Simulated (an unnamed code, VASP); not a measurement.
**WS2 (armchair WS2 ribbon N=5 bare edges) in two plane-wave programs**

Wanted: the spread between two codes on one cell, functional and k mesh. Of the first pair: The structure shown is the start of the unnamed-code relaxation below; VASP solves that cell, so the two are compared at the walk's first step.

Calculated with the unnamed code; plane waves, with VASP 6.6.1 beside it; PBE.

## Step 1: The structure

The cell holds 15 atoms: 5 W and 10 S. Its edges and angles: a = 13.360 Å, b = 10.140 Å, c = 5.508 Å, α = 90.0°, β = 90.0°, γ = 90.0°. Vacuum lies along a and b. The structure's axis is c.

## Step 2: unnamed code: relaxation, PBE

The unnamed code runs on its default PAW (the set named soft_2) files.

The two programs are compared at the cell with which this relaxation starts, whose forces are those of its first step.

input.yaml reads:

```yaml
crystal:
  lattice:
    - [13.36, 0.0, 0.0]
    - [0.0, 10.14, 0.0]
    - [0.0, 0.0, 5.5079215681]
  atoms:
    - { symbol: W, position: [0.261976048, 0.5, 0.0], spin: 0.3 }
    - { symbol: W, position: [0.5, 0.5, 0.0] }
    - { symbol: W, position: [0.738023952, 0.5, 0.0], spin: 0.3 }
    - { symbol: S, position: [0.261976048, 0.654832347, 0.333333333] }
    - { symbol: S, position: [0.261976048, 0.345167653, 0.333333333] }
    - { symbol: S, position: [0.5, 0.654832347, 0.333333333] }
    - { symbol: S, position: [0.5, 0.345167653, 0.333333333] }
    - { symbol: S, position: [0.738023952, 0.654832347, 0.333333333] }
    - { symbol: S, position: [0.738023952, 0.345167653, 0.333333333] }
    - { symbol: W, position: [0.380988024, 0.5, 0.5] }
    - { symbol: W, position: [0.619011976, 0.5, 0.5] }
    - { symbol: S, position: [0.380988024, 0.654832347, 0.833333333] }
    - { symbol: S, position: [0.380988024, 0.345167653, 0.833333333] }
    - { symbol: S, position: [0.619011976, 0.654832347, 0.833333333] }
    - { symbol: S, position: [0.619011976, 0.345167653, 0.833333333] }
magnetization:
  spin_polarized: true
kpoints:
  mp_grid: { grid: [1, 1, 15] }
scf:
  occupations: { method: fermi_dirac, width: 0.05 }
hamiltonian:
  xc: pbe
relax:
  cell: { fix: [a, b, alpha, beta, gamma] }
  max_steps: 45
  f_tol: 0.03
```

Launch:

```sh
dft run input.yaml --threads 4 --pin off --max-ram 16384MiB --backend cpu --events-out ev --progress --plain --runs-dir out
```

Numbers of over 12 decimals in the logs are rounded to 6 here.

Output:

```text
Engine: dft, x86_64-unknown-linux-gnu
Pseudopotentials: kind: paw
Pseudopotential: W, paw, valence charge 14, recommended cutoff 420 eV (normal), W.paw
Pseudopotential: S, paw, valence charge 6, recommended cutoff 420 eV (normal), S.paw
Functional definition: PBE
  parameter kappa = 0.804
  parameter beta = 0.066725
  exchange = pbe_x(kappa = kappa, mu = beta*pi^2/3)
  correlation = pbe_c(beta = beta)
Crystal: 15 atoms, lattice volume = 746.160 Å³
Basis set: ecut = 420 eV, 14575 PW (Γ), exchange–correlation on 180×144×80 points (8 copies of the dense FFT grid, shifted against one another)
Bands: 81, of which v1, the nominal top of the filled ones, is band 65 counted from 1 (64 counted from 0)
Symmetry: 4 space group operations
Space group: Pmm2 (ITA 25), of the structure as read, at distance tolerance 9.1e-5 Å
Magnetic group: BNS 25.57 (UNI 155), of the structure as read, at distance tolerance 9.1e-5 Å
k-points: 8 of 15 (time reversal used)
Non-local potential: W, projectors of the file, l = 0: 3, l = 1: 2, l = 2: 2, l = 3: 1
Non-local potential: S, projectors of the file, l = 0: 2, l = 1: 2, l = 2: 2
PAW form: soft (Blöchl's): semilocal exchange-correlation on the pseudo side does not see the compensation charge
PAW one-centre angular grid: W, 590 points (default); XC on 64 Gauss nodes
PAW one-centre angular grid: S, 110 points (default); XC on 64 Gauss nodes
Initial density: superposition of atomic densities (neutral atoms: chi_scale 0, normalization atom)
Starting moments: Σ|m| = 0.6 μB on 2 of 15 sites
Initial wavefunctions: pseudopotential atomic-orbital guess
Functional: x = pbe(κ = 0.804, μ = 0.219515), c = pbe(β = 0.066725)
SCF iter   1: F=—  HF=-60952.001228 eV  |F-HF|=—  |Δ(HF+E_count)|=         —  Δρ=1.78e-2 (↑1.78e-2 ↓1.69e-2)  dr2=1.87e1  dr2_m=1.18e-2  M=0.021 μB ∫|m|=0.499 μB  β_m=0.30  ethr=3.10e-3  ⟨swp⟩=8.4  Hψ=5878  notcnv=0
Mixer restart at iter 1: flushing history
preconditioner: auto → Resta (q_TF=auto, 2.039 Å⁻¹)  ε∞=3.7  [insulator: Δε(μ)=0.323 eV  Ē_g=7.895 eV  σ=0.050 eV  W_gap=0.92  n_scr=108 (ndim 8)  ℏωp=12.9 eV  f_vac=0.523  D(μ)=0.46/eV (n_scr^D=0)  ε∞_Penn≈3.7  vacuum switching on, ρ_ref=4.5e-3 e/Å³]
spin=Collinear: Resta preconditioning applied to the charge; magnetization (m = ρ↑ − ρ↓) channel mixes plain (no charge-response kernel on spin).
SCF iter   2: F=—  HF=-60948.589892 eV  |F-HF|=—  |Δ(HF+E_count)|=    3.41e0  Δρ=1.01e-2 (↑1.01e-2 ↓1.00e-2)  dr2=4.88e0  dr2_m=5.21e-3  M=0.059 μB ∫|m|=0.475 μB  β_m=0.43  ethr=3.10e-3  ⟨swp⟩=3.0  Hψ=2438  notcnv=0  defer=48
SCF iter   3: F=—  HF=-60947.451533 eV  |F-HF|=—  |Δ(HF+E_count)|=    1.14e0  Δρ=4.33e-3 (↑4.06e-3 ↓4.33e-3)  dr2=6.00e-1  dr2_m=1.22e-3  M=0.134 μB ∫|m|=0.419 μB  β_m=0.61  ethr=3.10e-3  ⟨swp⟩=2.4  Hψ=2053  notcnv=0  defer=48
SCF iter   4: F=—  HF=-60947.588107 eV  |F-HF|=—  |Δ(HF+E_count)|=   1.37e-1  Δρ=1.64e-3 (↑1.64e-3 ↓1.55e-3)  dr2=2.24e-1  dr2_m=3.84e-4  M=0.119 μB ∫|m|=0.362 μB  β_m=0.56  ethr=4.61e-4  ⟨swp⟩=3.0  Hψ=2387  notcnv=0  defer=52
SCF iter   5: F=—  HF=-60947.574028 eV  |F-HF|=—  |Δ(HF+E_count)|=         —  Δρ=9.69e-4 (↑8.94e-4 ↓9.69e-4)  dr2=4.79e-2  dr2_m=1.02e-3  M=0.088 μB ∫|m|=0.267 μB  β_m=0.56  ethr=1.72e-4  ⟨swp⟩=3.0  Hψ=2095  notcnv=0  defer=55
SCF iter   6: F=—  HF=-60947.572861 eV  |F-HF|=—  |Δ(HF+E_count)|=   1.17e-3  Δρ=3.62e-4 (↑3.50e-4 ↓3.62e-4)  dr2=5.21e-3  dr2_m=3.09e-4  M=0.081 μB ∫|m|=0.232 μB  β_m=0.58  ethr=3.68e-5  ⟨swp⟩=2.0  Hψ=2016  notcnv=0  defer=55
SCF iter   7: F=—  HF=-60947.573387 eV  |F-HF|=—  |Δ(HF+E_count)|=   5.25e-4  Δρ=2.55e-4 (↑2.45e-4 ↓2.55e-4)  dr2=2.38e-3  dr2_m=1.88e-4  M=0.073 μB ∫|m|=0.207 μB  β_m=0.67  ethr=4.01e-6  ⟨swp⟩=2.0  Hψ=1818  notcnv=0  defer=55
SCF iter   8: F=—  HF=-60947.573810 eV  |F-HF|=—  |Δ(HF+E_count)|=   4.23e-4  Δρ=1.38e-4 (↑1.38e-4 ↓1.32e-4)  dr2=7.89e-4  dr2_m=5.77e-5  M=0.062 μB ∫|m|=0.167 μB  β_m=0.59  ethr=1.83e-6  ⟨swp⟩=2.0  Hψ=1854  notcnv=0  defer=56
SCF iter   9: F=—  HF=-60947.573804 eV  |F-HF|=—  |Δ(HF+E_count)|=   5.77e-6  Δρ=1.07e-4 (↑1.07e-4 ↓6.21e-5)  dr2=1.69e-4  dr2_m=3.72e-5  M=0.055 μB ∫|m|=0.150 μB  β_m=0.62  ethr=6.07e-7  ⟨swp⟩=2.0  Hψ=1821  notcnv=0  defer=55
[...]
SCF iter  12: F=—  HF=-60947.574032 eV  |F-HF|=—  |Δ(HF+E_count)|=   8.29e-5  Δρ=2.99e-5 (↑2.99e-5 ↓2.29e-5)  dr2=6.04e-6  dr2_m=4.29e-6  M=0.022 μB ∫|m|=0.057 μB  β_m=0.85  ethr=1.92e-9  ⟨swp⟩=4.0  Hψ=3536  notcnv=0  defer=55
[...]
the starting moments were not kept: the SCF closed with an absolute magnetisation of 8.5e-5 μB, where they sum to 0.6 μB in size (2 sites). That is at most 0.1 of that sum. Measured as dr2_m measures the in/out step, that magnetisation stands 2.8e-10 eV from none, at or under the dr2_threshold of 3.7e-7 eV: it is no larger than a step whose dr2_m would equal this threshold.
SCF 7 converged in 6 iterations: F = -60948.901214 eV  dr2 = 1.79e-7
[...]
SCF iter   6: F=—  HF=-60948.900848 eV  |F-HF|=—  |Δ(HF+E_count)|=  5.82e-11  Δρ=8.56e-8 (↑8.56e-8 ↓6.85e-8)  dr2=4.96e-10  dr2_m=1.42e-12  M=-0.000 μB ∫|m|=0.000 μB  β_m=0.74  ethr=1.00e-12  ⟨swp⟩=2.0  Hψ=1797  notcnv=0
SCF iter   7: F=—  HF=-60948.900848 eV  |F-HF|=—  |Δ(HF+E_count)|=  1.46e-11  Δρ=6.83e-8 (↑6.83e-8 ↓5.82e-8)  dr2=3.79e-10  dr2_m=6.08e-13  M=-0.000 μB ∫|m|=0.000 μB  β_m=0.65  ethr=1.00e-12  ⟨swp⟩=1.1  Hψ=1297  notcnv=0
SCF iter   8: F=-60948.900848 eV  HF=-60948.900848 eV  |F-HF|=1.09e-10  |Δ(HF+E_count)|=  2.18e-11  Δρ=3.65e-8 (↑3.65e-8 ↓2.92e-8)  dr2=1.11e-10  dr2_m=2.79e-13  M=-0.000 μB ∫|m|=0.000 μB  ethr=1.00e-12  ⟨swp⟩=2.8  Hψ=3618  notcnv=0
the starting moments were not kept: the SCF closed with an absolute magnetisation of 3.8e-6 μB, where they sum to 0.6 μB in size (2 sites). That is at most 0.1 of that sum. Measured as dr2_m measures the in/out step, that magnetisation stands 5.7e-13 eV from none, at or under the dr2_threshold of 1.5e-10 eV: it is no larger than a step whose dr2_m would equal this threshold.
SCF 8 converged in 8 iterations: F = -60948.900848 eV  dr2 = 1.11e-10
  greatest PAW one-centre occupation: 1.000 electrons in one spin orbital (limit 2), on the W atom at site 9 (counted from 0), in its partial waves of l = 0
relax step   8: F+E_penalty+E_count = -60948.90084756 eV  Δ(F+E_penalty+E_count) = +3.666e-4 eV  max|allowed force component| = 1.582e-2 eV/Å  Δτ_max = 0.0000 Å  P = +0.009 GPa  Ω = 739.781 Å³  fix = [a, b, alpha, beta, gamma]  reactions: a -0.011, b +0.050 GPa  stress off target by 1.08e-2 GPa on what of the cell is left free  SCF on the basis re-selected at this cell (its energy is not comparable with the rows above)  (8 SCF iters)
basis re-selected at this cell: Δ(F+E_penalty+E_count) = +3.666e-4 eV, ΔP = +0.000 GPa vs the last step (what re-selecting the basis moved, of the pressure what is left beyond the Pulay correction that the steps carried, after the strain that the cell walked since its last selection, with what the two solves' SCF thresholds leave and, on support functions, any second-order correction that the steps lacked; it is no m [...]
SCF converged after 8 iterations
Magnetization: -0.0000 μB (65.0000 up, 65.0000 down)
Absolute magnetization: 0.0000 μB (∫|ρ↑−ρ↓|, with the PAW one-centre terms)
Spin contamination: 0.0000 ħ² per cell (⟨S²⟩ above its minimum at these occupations)
Per-site moments (μB) at R_I (Å): [(-3.9609279563469086e-7, 0.940426), (1.8148848402497762e-7, 1.002358), (-3.960927955307533e-7, 0.940426), (5.291923297352451e-8, 0.940426), (5.291923293557068e-8, 0.940426), (-3.432148927754915e-8, 1.002358), (-3.4321489290718364e-8, 1.002358), (5.291923295603749e-8, 0.940426), (5.291923294190431e-8, 0.940426), (3.236400305624663e-7, 0.978671), (3.236400304967043e-7, 0.978671), (2.871961207538292e-10, 0.978671), (2.871961353120778e-10, 0.978671), (2.8719612202802816e-10, 0.978671), (2.8719614210341366e-10, 0.978671)]
Free energy (F): -60948.900848 eV
Harris-Foulkes:  -60948.900848 eV  (|F-HF|=1.09e-10)
Internal energy: -60948.896033 eV  (E = F + TS)
E sigma→0 (E₀):  -60948.898440 eV
Entropy (-TS):   -0.004814 eV (-0.321 meV/atom)
Fermi energy:    0.834594 eV
--- Per-component energies (eV) ---
  E_band       = -2287.634738
  E_kinetic    = 3314.035568
  E_local      = -32929.658719  (includes V_loc(G=0)·N_el)
  E_nonlocal   = 289.834655
  E_hartree    = 14886.319129
  E_xc         = -2299.369299
  E_vxc        = -2059.291911  (∫ρ·V_xc dr)
  E_paw        = -48815.639240  (= ΣΔE_a)
  E_vpaw       = -675.192682  (= ΣTr[D̂ρ^β])
  E_aug_tail   = -0.000289  (compensation charges beyond the density's cutoff)
  E_ewald      = 4605.582162
  E_smearing   = -0.004814  (= −TS)
  E_closure    = -0.000000  (closes the sum)
  Σ components = -60948.900848   (vs F -60948.900848, Δ=0.00e0)
--- Forces (eV/Å), atoms counted from 1 ---
  atom   1  W      0.00060681     0.00000000     0.00308460
  atom   2  W      0.00000000    -0.00000000    -0.01581887
  atom   3  W     -0.00060681     0.00000000     0.00308460
  atom   4  S      0.00194075     0.00370185     0.00440357
  atom   5  S      0.00194075    -0.00370185     0.00440357
  atom   6  S     -0.00000000     0.00341965     0.00157907
  atom   7  S     -0.00000000    -0.00341965     0.00157907
  atom   8  S     -0.00194075     0.00370185     0.00440357
  atom   9  S     -0.00194075    -0.00370185     0.00440357
  atom  10  W      0.00628147    -0.00000000    -0.00383419
  atom  11  W     -0.00628147    -0.00000000    -0.00383419
  atom  12  S      0.00375161    -0.00016476    -0.00086468
  atom  13  S      0.00375161     0.00016476    -0.00086468
  atom  14  S     -0.00375161    -0.00016476    -0.00086468
  atom  15  S     -0.00375161     0.00016476    -0.00086468
  max |Σ_I F_I| component: 4.35e-6 eV/Å
--- Stress (GPa, compression-positive) ---
       -0.010726      -0.000000       0.000000
       -0.000000       0.050014      -0.000000
        0.000000      -0.000000      -0.010803
  P = ⅓ Tr σ = 0.0095 GPa (0.095 kbar)
--- Relaxed structure (7 steps of the walk, 7 accepted, 1 SCFs on fresh bases) ---
  F+E_penalty+E_count = -60948.90084756 eV   max|allowed force component| = 1.582e-2 eV/Å   (the final SCF, on the basis selected at the relaxed cell)
  cell:  # Å, volume = 739.7812 Å³
    - [13.36, 0, 0]
    - [0, 10.14, 0]
    - [0, 0, 5.460833]
  atoms:
    - { symbol: W, position: [0.281122, 0.5, 0.034012] }
    - { symbol: W, position: [0.5, 0.5, -0.015724] }
    - { symbol: W, position: [0.718878, 0.5, 0.034012] }
    - { symbol: S, position: [0.253177, 0.657746, 0.323535] }
    - { symbol: S, position: [0.253177, 0.342254, 0.323535] }
    - { symbol: S, position: [0.5, 0.646995, 0.335710] }
    - { symbol: S, position: [0.5, 0.353005, 0.335710] }
    - { symbol: S, position: [0.746823, 0.657746, 0.323535] }
    - { symbol: S, position: [0.746823, 0.342254, 0.323535] }
    - { symbol: W, position: [0.372240, 0.5, 0.510142] }
    - { symbol: W, position: [0.627760, 0.5, 0.510142] }
    - { symbol: S, position: [0.381908, 0.661401, 0.823797] }
    - { symbol: S, position: [0.381908, 0.338599, 0.823797] }
    - { symbol: S, position: [0.618092, 0.661401, 0.823797] }
    - { symbol: S, position: [0.618092, 0.338599, 0.823797] }
```

Run time: 2.8 min. Hardware: 4 threads of Intel Xeon Platinum 8375C at 2.90GHz (Ice Lake), shared host; peak memory 1.9 GiB.

Reading the cycles: dr2 is the Hartree energy of the density residual (eV), the measure of convergence; HF is the Harris–Foulkes estimate of the energy, which meets the free energy F at convergence.

(Part 1 of 3 ends here.)

[Lines on the potential files, build, host, timing and source positions are cut from VASP's logs without a mark.]

[Logs are printed without paths, hosts, clocks, repeated set-up lines and the standing remarks that a program may print on its own settings, such as how far it seeks lower states.]

[Hosts, paths, dates, database ids (printed as entryN), source tags and the programs' standing remarks are cut or masked in the printed files.]

[VASP runs that did not converge can be left out without a line of their own.]
